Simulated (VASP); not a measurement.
VASP runs on VIr (space group P4/mmm) share one base input (PBEsol GGA, plane waves, VASP's PBE PAW potentials (set 64)) and change the settings named in each case.

KPOINTS:
```
K-points
0
G
10 10 7
0 0 0
```

### INCAR
```
ALGO  =  Normal
EDIFF  =  1E-6
ENCUT  =  300
GGA  =  PS
ISIF  =  2
ISMEAR  =  0
LASPH  =  T
LCHARG  =  F
LMAXMIX  =  6
LREAL  =  F
LWAVE  =  F
NELM  =  100
PREC  =  Accurate
SIGMA  =  0.136
SYSTEM  =  VIr
```

POSCAR:
```
VIr
7.265460
  0.3780903067   0.0000000000   0.0000000000
  0.0000000000   0.3780903067   0.0000000000
  0.0000000000   0.0000000000   0.5000000000
V Ir
1 1
direct
  0.5000000000   0.5000000000   0.5000000000
  0.0000000000   0.0000000000   0.0000000000
```

POTCAR, in this order: V_sv Ir (PBE.64 set). Program: vasp_std.

```csv
change,E (eV/atom),P (GPa),−TS (eV)
base run,-10.2367,-5.87,-0.0196
"GGA removed, POTCAR V_sv Ir (LDA.64 set)",-10.6266,-11.01,-0.0194
"GGA_COMPAT = .FALSE., LNONCOLLINEAR = .TRUE., LSORBIT = .TRUE., MAGMOM = 0.0 0.0 0.0 0.0 0.0 0.0, program vasp_ncl",(withheld),(withheld),(withheld)
KPOINTS 2×2×2 Γ-centred mesh,-9.5718,-2.93,-0.0211
```

**Question.** Some entries are withheld; supply them.

**Answer.** 
- GGA_COMPAT = .FALSE., LNONCOLLINEAR = .TRUE., LSORBIT = .TRUE., MAGMOM = 0.0 0.0 0.0 0.0 0.0 0.0, program vasp_ncl, E (eV/atom): -10.4310
- GGA_COMPAT = .FALSE., LNONCOLLINEAR = .TRUE., LSORBIT = .TRUE., MAGMOM = 0.0 0.0 0.0 0.0 0.0 0.0, program vasp_ncl, P (GPa): -5.68
- GGA_COMPAT = .FALSE., LNONCOLLINEAR = .TRUE., LSORBIT = .TRUE., MAGMOM = 0.0 0.0 0.0 0.0 0.0 0.0, program vasp_ncl, −TS (eV): -0.0216

Energies of different potentials or functionals have different zeros.

The structure comes from a computed database's VIr entry (P4/mmm); how it stands against other phases isn't given here. The cell was not relaxed at this level. The run is not spin-polarised, so no magnetic state was tried.
